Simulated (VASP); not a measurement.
```
BN
1.0
    0.00000     1.81272     1.81272
    1.81272     0.00000     1.81272
    1.81272     1.81272     0.00000
B N
1 1
Direct
  0.00000   0.00000   0.00000
  0.25000   0.25000   0.25000
```

Method: PBE GGA, VASP's PBE PAW potentials (set 64) (plane waves; VASP). Numerical set-up: 600 eV cut-off, 12×12×12 Γ-centred mesh, Gaussian smearing of 0.050 eV, potentials B N.

Stress in GPa, positive for a compressed cell; the cube axes lie along x, y and z, and the ions stay on their sites.

```csv
strain,σxx,σyy,σzz
none,-0.27,-0.27,-0.27
"εxx = -2.0 %, εyy = -2.0 %",20.36,20.36,7.18
"εyy = +2.0 %, εzz = +2.0 %",-6.47,-17.79,-17.79
εxx = +1.5 %,-11.78,-2.63,-2.63
```

Fit C11 and C12 to these rows, and predict the stress for εxx = +3.0 %.

Least squares on Δσ_i = −C11 ε_i − C12 (ε_j + ε_k) over all components shown gives C11 = 782 GPa and C12 = 170 GPa, and so σxx, σyy, σzz = -23.72, -5.37, -5.37 GPa. The run gave -22.90, -4.64, -4.64 GPa; the difference holds the non-linear terms and numerical noise.

Left out are shears, moved atoms, failed runs and, from the fit, strains over 2.5 %.

The compound is BN in the zinc blende structure.
